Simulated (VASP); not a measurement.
VASP runs on SiSe₂ (space group Ibam) share one base input (PBE GGA, plane waves, VASP's PBE PAW potentials (set 64)) and change the settings named in each case.

**KPOINTS**
```
Automatic mesh
0
Gamma
3 3 3
0 0 0
```

INCAR:
```
! general
SYSTEM =SiSe2
PREC   =Accurate
ENCUT  =300
LREAL  =.FALSE.
LASPH  =.TRUE.

! electronic loop
EDIFF  =1E-6
NELM   =100
ALGO   =Normal
LMAXMIX=4

! smearing
ISMEAR =0
SIGMA  =0.01

! functional
GGA    =PE

! ions
ISIF   =2

! output
LWAVE  =.FALSE.
LCHARG =.FALSE.
```

POSCAR:
```
SiSe2
1.0
 -3.3559770000   4.7487800000   2.9508110000
  3.3559770000  -4.7487800000   2.9508110000
  3.3559770000   4.7487800000  -2.9508110000
Si Se
2 4
Cart
 -0.0000000000   0.0000000000   4.4262165000
  0.0000000000   0.0000000000   1.4754055000
  1.2703715336  -1.2001116816   2.9508110000
  2.0856054664   5.9488916816   0.0000000000
  1.2703715336   1.2001116816  -0.0000000000
  2.0856054664   3.5486683184   2.9508110000
```

POTCAR, in this order: Si Se (PBE.64 set). Program: vasp_std.

```json
[
 {"change": "base run", "E(σ→0) (eV/atom)": "-4.5868", "pressure (GPa)": "1.34", "gap on the mesh (eV)": "2.24"},
 {"change": "GGA removed, POTCAR Si Se (LDA.64 set)", "E(σ→0) (eV/atom)": "-5.1027", "pressure (GPa)": "-1.32", "gap on the mesh (eV)": "2.09"},
 {"change": "GGA_COMPAT = .FALSE., LNONCOLLINEAR = .TRUE., LSORBIT = .TRUE., MAGMOM = 0.0 0.0 0.0 0.0 0.0 0.0 0.0 0.0 0.0 0.0 0.0 0.0 0.0 0.0 0.0 0.0 0.0 0.0, program vasp_ncl", "E(σ→0) (eV/atom)": "-4.5995", "pressure (GPa)": "1.38", "gap on the mesh (eV)": "2.25"},
 {"change": "KPOINTS 5×5×5 Γ-centred mesh", "E(σ→0) (eV/atom)": "-4.5861", "pressure (GPa)": "1.36", "gap on the mesh (eV)": "2.02"}
]
```
 Energies of different potentials or functionals have different zeros.

The structure comes from a computed database's SiSe2 entry; how it stands against other phases isn't given here. The cell was not relaxed at this level, and it may have been scaled.
